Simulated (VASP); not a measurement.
# La2Mg3 (Pm-3m) in VASP: a series of runs, part 2 of 2

VASP 6.6.1. Earlier steps stand in the parts before.

### Step 3. Relaxation of cell and atoms, PBE (random cell by space group and Wyckoff sites (Pm-3m, No. 221))

File INCAR:

```
SYSTEM = La2Mg3
PREC = Accurate ; ENCUT = 600
EDIFF = 1E-6 ; ISMEAR = 0
SIGMA = 0.1 ; LREAL = .False.
LASPH = .True. ; NELM = 100
ALGO = Normal ; ISIF = 3
LWAVE = .False. ; LCHARG = .False.
GGA = PE ; IBRION = 2
NSW = 100 ; EDIFFG = -0.01
```

File KPOINTS:

```
Automatic mesh
0
Gamma
  8 8 8
  0 0 0
```

File POSCAR:

```
La2Mg3
1.0
    5.6678647837      0.0000000000      0.0000000000
    0.0000000000      5.6678647837      0.0000000000
    0.0000000000      0.0000000000      5.6678647837
La Mg
2 3
Direct
    0.0000000000      0.0000000000      0.0000000000
    0.5000000000      0.5000000000      0.5000000000
    0.0000000000      0.5000000000      0.5000000000
    0.5000000000      0.0000000000      0.5000000000
    0.5000000000      0.5000000000      0.0000000000
```

Potentials or basis: VASP PAW PBE potentials, release 64 (La, Mg).

On the command line:

```sh
cat potpaw_PBE.64/La/POTCAR potpaw_PBE.64/Mg/POTCAR > POTCAR
mpirun -np 1 vasp_std > vasp.out
```

OUTCAR:

```text
SYSTEM = La2Mg3
   PREC = Accurate
   ENCUT = 600
   EDIFF = 1E-6
   ISMEAR = 0
   LREAL = .False.
   LASPH = .True.
   NELM = 100
   ISIF = 3
   GGA = PE
   IBRION = 2
   NSW = 100
   EDIFFG = -0.01

 ion  position               nearest neighbor table
   1  0.000  0.000  0.000-
   2  0.500  0.500  0.500-   3 2.83   4 2.83   5 2.83   5 2.83   4 2.83   3 2.83
   3  0.000  0.500  0.500-   2 2.83   2 2.83
   4  0.500  0.000  0.500-   2 2.83   2 2.83
   5  0.500  0.500  0.000-   2 2.83   2 2.83

  LATTYP: Found a simple cubic cell.
 ALAT       =     5.6678647837

  Lattice vectors:

 A1 = (   5.6678647837,   0.0000000000,   0.0000000000)
 A2 = (   0.0000000000,   5.6678647837,   0.0000000000)
 A3 = (   0.0000000000,   0.0000000000,   5.6678647837)

Analysis of symmetry for initial positions (statically):
=====================================================================
 Subroutine PRICEL returns:
 Original cell was already a primitive cell.

 Routine SETGRP: Setting up the symmetry group for a
 simple cubic supercell.

 Subroutine GETGRP returns: Found 48 space group operations
 (whereof 48 operations were pure point group operations)
 out of a pool of 48 trial point group operations.

The static configuration has the point symmetry O_h .

Analysis of symmetry for dynamics (positions and initial velocities):
=====================================================================
 Subroutine PRICEL returns:
 Original cell was already a primitive cell.

 Routine SETGRP: Setting up the symmetry group for a
 simple cubic supercell.

[... 184 lines left out ...]
      0.00000      0.00000      0.00000         0.000000      0.000000      0.000000
      2.83393      2.83393      2.83393         0.000000      0.000000      0.000000
      0.00000      2.83393      2.83393         0.000000      0.000000      0.000000
      2.83393      0.00000      2.83393         0.000000      0.000000      0.000000
      2.83393      2.83393      0.00000         0.000000      0.000000      0.000000
 -----------------------------------------------------------------------------------
    total drift:                                0.000000     -0.000000     -0.000000

  FREE ENERGIE OF THE ION-ELECTRON SYSTEM (eV)
  ---------------------------------------------------
  free  energy   TOTEN  =       -10.5914367188 eV

  energy  without entropy=      -10.5636191072  energy(sigma->0) =      -10.57752791

--------------------------------------- Ionic step        2  -------------------------------------------

 number of electron      27.9999998 magnetization

 Free energy of the ion-electron system (eV)
  ---------------------------------------------------
  ext. energy  EPLUGINS =         0.00000000
  ---------------------------------------------------
  free energy    TOTEN  =       -10.59176680 eV

  energy without entropy =      -10.56354487  energy(sigma->0) =      -10.57765584

 E-fermi :   3.4526     XC(G=0):  -8.1024

 val. band max:        3.4442572776   @ k =   0.2500   0.1250   0.0000
 cond. band min:       3.4639504554   @ k =   0.5000   0.2500   0.0000
 fundamental gap:      0.0196931777
 Fermi energy:         3.4525706973

 k-point     1 :       0.0000    0.0000    0.0000
  band No.  band energies     occupation
      1     -30.5872      2.00000
      2     -29.4714      2.00000
      3     -14.1286      2.00000
      4     -14.1286      2.00000
      5     -14.1286      2.00000
      6     -13.3406      2.00000
[... 481 lines left out ...]
      5     -14.1275      2.00000
      6     -13.3715      2.00000
[... 10 lines left out ...]
     17       4.0661      0.00000
     18       4.1288      0.00000

 [... further k-points ...]
[... 5 lines left out ...]
  --------------------------------------------------------------------------------------
  -------------------------------------------------------------------------------------
  Total        0.0449738      0.0449738      0.0449738     -0.0000000     -0.0000000      0.0000000
  in kB        0.3942559      0.3942559      0.3942559     -0.0000000     -0.0000000      0.0000000
  external PRESSURE =       0.3942559 kB  Pullay stress =       0.0000000 kB

 VOLUME and BASIS-vectors are now :
 -----------------------------------------------------------------------------
  energy-cutoff  :      600.00
  volume of cell :      182.76
      direct lattice vectors                 reciprocal lattice vectors
     5.674976070 -0.000000000  0.000000000     0.176212197 -0.000000000 -0.000000000
     0.000000000  5.674976070 -0.000000000     0.000000000  0.176212197 -0.000000000
     0.000000000  0.000000000  5.674976070     0.000000000  0.000000000  0.176212197

 POSITION                                       TOTAL-FORCE (eV/Angst)
 -----------------------------------------------------------------------------------
      0.00000      0.00000      0.00000         0.000000     -0.000000      0.000000
      2.83749      2.83749      2.83749        -0.000000      0.000000      0.000000
      0.00000      2.83749      2.83749         0.000000     -0.000000      0.000000
      2.83749     -0.00000      2.83749         0.000000     -0.000000      0.000000
      2.83749      2.83749     -0.00000         0.000000     -0.000000      0.000000
 -----------------------------------------------------------------------------------
    total drift:                                0.000000     -0.000000     -0.000000

  FREE ENERGIE OF THE ION-ELECTRON SYSTEM (eV)
  ---------------------------------------------------
  free  energy   TOTEN  =       -10.5917668038 eV

  energy  without entropy=      -10.5635448679  energy(sigma->0) =      -10.57765584

 reached required accuracy - stopping structural energy minimisation
```

OSZICAR:

```text
N       E                     dE             d eps       ncg     rms          rms(c)
DAV:   1     0.304548075640E+03    0.30455E+03   -0.10118E+04  1260   0.180E+03
DAV:   2     0.554414002918E+02   -0.24911E+03   -0.24676E+03  1836   0.306E+02
DAV:   3    -0.459723960470E+01   -0.60039E+02   -0.59460E+02  2120   0.178E+02
DAV:   4    -0.106405289132E+02   -0.60433E+01   -0.58505E+01  2504   0.575E+01
[... 18 lines left out ...]
DAV:   4    -0.105917811423E+02    0.28457E-04   -0.20569E-04  2516   0.813E-02    0.155E-02
DAV:   5    -0.105917692005E+02    0.11942E-04   -0.43158E-05  2280   0.518E-02    0.737E-03
DAV:   6    -0.105917679794E+02    0.12211E-05   -0.16340E-05  2488   0.292E-02    0.469E-03
DAV:   7    -0.105917669073E+02    0.10721E-05   -0.26751E-06  1670   0.132E-02    0.209E-03
DAV:   8    -0.105917668038E+02    0.10356E-06   -0.12999E-06  1656   0.113E-02
   2 F= -.10591767E+02 E0= -.10577656E+02  d E =-.330085E-03
```

CONTCAR:

```text
La2Mg3
   1.00000000000000
     5.6749760704185501   -0.0000000000000000    0.0000000000000000
     0.0000000000000000    5.6749760704185501   -0.0000000000000000
     0.0000000000000000    0.0000000000000000    5.6749760704185501
  La              Mg
     2     3
Direct
     0.0000000000000000    0.0000000000000000    0.0000000000000000
     0.5000000000000000    0.5000000000000000    0.5000000000000000
     0.0000000000000000    0.5000000000000000    0.5000000000000000
     0.5000000000000000    0.0000000000000000    0.5000000000000000
     0.5000000000000000    0.5000000000000000    0.0000000000000000

  0.00000000E+00  0.00000000E+00  0.00000000E+00
  0.00000000E+00  0.00000000E+00  0.00000000E+00
  0.00000000E+00  0.00000000E+00  0.00000000E+00
  0.00000000E+00  0.00000000E+00  0.00000000E+00
  0.00000000E+00  0.00000000E+00  0.00000000E+00
```

Wall time 4.5 min (1 thread of Intel Xeon Platinum 8375C at 2.90GHz (Ice Lake), shared host); peak memory 0.45 GiB.

What came out:

| Property | Result |
| --- | --- |
| Free energy | -10.5918 eV |
| Relaxed volume | 36.55 Å³/atom |
| Relaxed cell | a = 5.675 Å, b = 5.675 Å, c = 5.675 Å, α = 90.00°, β = 90.00°, γ = 90.00° |
| Space group after relaxing (to 0.05 Å) | Pm-3m (No. 221) |
| Energy gained by relaxing | 0.1 meV/atom |
| Ionic steps | 2 |
| Pressure after relaxing | 0.0 GPa |
| Band gap on the k mesh | none (metal or under the smearing width) |

The path:
```
step  energy change (eV)  largest force (eV/Å)  pressure (GPa)  volume (Å³)
   1              0.0000                0.0000            0.11       182.08
   2             -0.0003                0.0000            0.04       182.76
```

Final structure:
```xyz
5
Lattice="5.6750 0.0000 0.0000 0.0000 5.6750 0.0000 0.0000 0.0000 5.6750" Properties=species:S:1:pos:R:3 pbc="T T T"
La    0.0000    0.0000    0.0000
La    2.8375    2.8375    2.8375
Mg    0.0000    2.8375    2.8375
Mg    2.8375    0.0000    2.8375
Mg    2.8375    2.8375    0.0000
```

Levels at points of the mesh, in eV from the Fermi level:
| k point | band 11 | band 12 | band 13 | band 14 | band 15 | band 16 | band 17 | band 18 |
| --- | --- | --- | --- | --- | --- | --- | --- | --- |
| (0.00, 0.00, 0.00) | -2.07 | 0.35 | 0.35 | 0.35 | 0.45 | 0.45 | 0.45 | 0.61 |
| (0.50, 0.00, 0.00) | -1.68 | -0.18 | -0.18 | -0.12 | 0.13 | 0.13 | 0.16 | 0.52 |
| (0.50, 0.50, 0.00) | -1.64 | -1.64 | -0.59 | -0.59 | 0.02 | 0.39 | 0.61 | 0.64 |
| (0.50, 0.50, 0.50) | -1.55 | -1.24 | -1.24 | -1.24 | -0.45 | 0.44 | 0.44 | 0.68 |

### Step 4. Single point, PBE (random cell by space group and Wyckoff sites (Pm-3m, No. 221))

File INCAR:

```
  PREC = Accurate
  ENCUT = 520
  EDIFF = 1E-7
  ISMEAR = 0
  SIGMA = 0.1
  LREAL = False
  LASPH = True
  NELM = 80
  ALGO = Normal
  ISIF = 2
  LWAVE = False
  LCHARG = False
  GGA = PE
  NBANDS = 22
```

File KPOINTS:

```
Automatic mesh
0
Gamma
  4 4 4
```

Changes to POSCAR since step 3:

```diff
@@ -2,5 +2,5 @@
 1.0
-    5.6678647837      0.0000000000      0.0000000000
-    0.0000000000      5.6678647837      0.0000000000
-    0.0000000000      0.0000000000      5.6678647837
+    4.1167813200      0.0000000000      0.0000000000
+    0.0000000000      4.1167813200      0.0000000000
+    0.0000000000      0.0000000000      4.1167813200
 La Mg
```

On the command line:

```sh
cat potpaw_PBE.64/La/POTCAR potpaw_PBE.64/Mg/POTCAR > POTCAR
mpirun -np 1 vasp_std > vasp.out
```

Run time: 27 s. Hardware: 1 thread of Intel Xeon Platinum 8375C at 2.90GHz (Ice Lake), shared host; peak memory 0.18 GiB.

It converged, with:

```yaml
Free_energy: 12.3359 eV
Pressure: 147.2 GPa
Band_gap_on_the_k_mesh: none (metal or under the smearing width)
```

Levels at points of the mesh, in eV from the Fermi level:
| k point | band 11 | band 12 | band 13 | band 14 | band 15 | band 16 | band 17 | band 18 |
| --- | --- | --- | --- | --- | --- | --- | --- | --- |
| (0.00, 0.00, 0.00) | -3.54 | -1.45 | -1.45 | -1.45 | 1.32 | 1.32 | 1.32 | 1.77 |
| (0.50, 0.00, 0.00) | -1.62 | -1.30 | -1.30 | -1.29 | -0.70 | 0.00 | 0.00 | 1.06 |
| (0.50, 0.50, 0.00) | -2.81 | -2.81 | 0.70 | 0.70 | 1.76 | 1.76 | 2.04 | 2.05 |
| (0.50, 0.50, 0.50) | -1.94 | -0.97 | -0.97 | -0.97 | 1.52 | 1.95 | 1.95 | 1.95 |

Caveat: the k mesh is coarse (spacing up to 0.38 Å⁻¹), so the values aren't converged; the pressure on the cell as given is tens of GPa. Spin-orbit coupling is left out, which matters for the levels of La.

### Step 5. Relaxation of cell and atoms, PBE (random cell by space group and Wyckoff sites (Pm-3m, No. 221))

File INCAR:

```
PREC = Accurate
ENCUT = 600
EDIFF = 1E-6
ISMEAR = 0
SIGMA = 0.1
LREAL = F
LASPH = T
NELM = 100
ALGO = Normal
ISIF = 3
LWAVE = F
LCHARG = F
GGA = PE
IBRION = 2
NSW = 90
EDIFFG = -0.04
```

KPOINTS is that of step 4.

POSCAR is that of step 4.

Potentials or basis: VASP PAW PBE potentials, release 64 (La, Mg).

On the command line:

```sh
cat potpaw_PBE.64/La/POTCAR potpaw_PBE.64/Mg/POTCAR > POTCAR
mpirun -np 1 vasp_std > vasp.out
```

OUTCAR:

```text
PREC = Accurate
   ENCUT = 600
   EDIFF = 1E-6
   ISMEAR = 0
   LREAL = F
   LASPH = T
   NELM = 100
   ISIF = 3
   GGA = PE
   IBRION = 2
   NSW = 90
   EDIFFG = -0.04

 ion  position               nearest neighbor table
   1  0.000  0.000  0.000-   3 2.91   4 2.91   5 2.91   3 2.91   4 2.91   3 2.91   5 2.91   3 2.91
                             4 2.91   5 2.91   4 2.91   5 2.91   2 3.57   2 3.57   2 3.57   2 3.57
   2  0.500  0.500  0.500-   3 2.06   4 2.06   5 2.06   5 2.06   4 2.06   3 2.06   1 3.57   1 3.57
                             1 3.57   1 3.57   1 3.57   1 3.57   1 3.57   1 3.57
   3  0.000  0.500  0.500-   2 2.06   2 2.06   4 2.91   5 2.91   1 2.91   5 2.91   1 2.91   4 2.91
                             1 2.91   1 2.91   4 2.91   5 2.91   5 2.91   4 2.91
   4  0.500  0.000  0.500-   2 2.06   2 2.06   3 2.91   5 2.91   1 2.91   5 2.91   1 2.91   3 2.91
                             5 2.91   5 2.91   1 2.91   3 2.91   1 2.91   3 2.91
   5  0.500  0.500  0.000-   2 2.06   2 2.06   3 2.91   4 2.91   1 2.91   3 2.91   4 2.91   1 2.91
                             4 2.91   4 2.91   1 2.91   3 2.91   3 2.91   1 2.91

[... 187 lines left out ...]
  band No.  band energies     occupation
      1     -21.3282      2.00000
      2     -19.1653      2.00000
      3      -5.4522      2.00000
      4      -5.4522      2.00000
      5      -5.4522      2.00000
      6      -2.9932      2.00000
[... 393 lines left out ...]
--------------------------------------- Ionic step        6  -------------------------------------------

 number of electron      28.0000010 magnetization

 Free energy of the ion-electron system (eV)
  ---------------------------------------------------
  ext. energy  EPLUGINS =         0.00000000
  ---------------------------------------------------
  free energy    TOTEN  =       -10.53055383 eV

  energy without entropy =      -10.49393765  energy(sigma->0) =      -10.51224574

 E-fermi :   3.4674     XC(G=0):  -8.1236

 val. band max:        3.3745016243   @ k =   0.2500   0.2500   0.0000
 cond. band min:       3.5030429881   @ k =   0.5000   0.2500   0.0000
 fundamental gap:      0.1285413638
 Fermi energy:         3.4673803001

 k-point     1 :       0.0000    0.0000    0.0000
  band No.  band energies     occupation
      1     -30.5121      2.00000
      2     -29.4370      2.00000
      3     -14.0583      2.00000
      4     -14.0583      2.00000
      5     -14.0583      2.00000
      6     -13.3142      2.00000
[... 231 lines left out ...]
  FREE ENERGIE OF THE ION-ELECTRON SYSTEM (eV)
  ---------------------------------------------------
  free  energy   TOTEN  =       -10.5305538269 eV

  energy  without entropy=      -10.4939376458  energy(sigma->0) =      -10.51224574

 reached required accuracy - stopping structural energy minimisation
```

OSZICAR:

```text
N       E                     dE             d eps       ncg     rms          rms(c)
DAV:   1     0.325288313164E+03    0.32529E+03   -0.11022E+04   368   0.250E+03
DAV:   2     0.700637356744E+02   -0.25522E+03   -0.25221E+03   512   0.406E+02
DAV:   3     0.220805139765E+02   -0.47983E+02   -0.46935E+02   636   0.212E+02
[... 163 lines left out ...]
DAV:   7    -0.105306015978E+02   -0.70468E-04   -0.81916E-04   688   0.198E-01    0.447E-02
DAV:   8    -0.105305866855E+02    0.14912E-04   -0.20258E-04   568   0.876E-02    0.305E-02
DAV:   9    -0.105305587799E+02    0.27906E-04   -0.78302E-05   574   0.627E-02    0.144E-02
DAV:  10    -0.105305533698E+02    0.54101E-05   -0.53472E-05   710   0.372E-02    0.168E-03
DAV:  11    -0.105305538269E+02   -0.45714E-06   -0.19192E-06   394   0.667E-03
   6 F= -.10530554E+02 E0= -.10512246E+02  d E =-.228627E+02
```

It took 4.7 min on 1 thread of Intel Xeon Platinum 8375C at 2.90GHz (Ice Lake), shared host; peak memory 0.22 GiB.

Results:

```yaml
Free_energy: -10.5306 eV
Relaxed_volume: 36.32 Å³/atom
Relaxed_cell: a = 5.663 Å, b = 5.663 Å, c = 5.663 Å, α = 90.00°, β = 90.00°, γ = 90.00°
Space_group_after_relaxing_to_0.05_Å: Pm-3m (No. 221)
Energy_gained_by_relaxing: 4572.5 meV/atom
Ionic_steps: 6
Pressure_after_relaxing: 0.1 GPa
Band_gap_on_the_k_mesh: none (metal or under the smearing width)
```

The path:
```tsv
step	energy change (eV)	largest force (eV/Å)	pressure (GPa)	volume (Å³)
1	0.0000	0.0000	147.25	69.77
2	-21.0146	0.0000	-3.54	295.92
3	-22.7431	0.0000	2.45	165.39
4	-22.8068	0.0000	-1.23	196.81
5	-22.8620	0.0000	-0.21	184.65
6	-22.8627	0.0000	0.13	181.59
```

Final structure:
```
La Mg
1.0
     5.66283    0.00000    0.00000
     0.00000    5.66283    0.00000
     0.00000    0.00000    5.66283
La Mg
2 3
Direct
  0.00000 0.00000 0.00000
  0.50000 0.50000 0.50000
  0.00000 0.50000 0.50000
  0.50000 0.00000 0.50000
  0.50000 0.50000 0.00000
```

Caveat: the k mesh is coarse (spacing up to 0.38 Å⁻¹), so the values aren't converged; the volume moved by over 15 % at a fixed basis, so the end points are rough. Spin-orbit coupling is left out, which matters for the levels of La.

### Step 6. Overview

```csv
task,cell,k mesh,cutoff (eV),mesh quality,gap on the mesh (eV),pressure (GPa),relaxed volume (Å³/atom)
single point,"random cell by space group and Wyckoff sites (Pm-3m, No. 221)",8 × 8 × 8,520,not flagged,none,0.0,-
relaxation of cell and atoms,"relaxed from: random cell by space group and Wyckoff sites (Pm-3m, No. 221)",8 × 8 × 8,600,not flagged,none,0.0,36.55
single point,"random cell by space group and Wyckoff sites (Pm-3m, No. 221)",4 × 4 × 4,520,coarse,none,147.2,-
relaxation of cell and atoms,"relaxed from: random cell by space group and Wyckoff sites (Pm-3m, No. 221)",4 × 4 × 4,600,coarse,none,0.1,36.32
```

Alike in all rows: level PBE; potentials or basis VASP PAW PBE potentials, release 64 (La, Mg); no spin polarisation; smearing gaussian 0.1 eV.

Caveats: some runs use coarse meshes; the pressure on the cell as given is tens of GPa (some runs); the volume moved by over 15 % at a fixed basis, so the end points are rough (some runs).

Absolute energies hang on the potentials; compare differences alone.
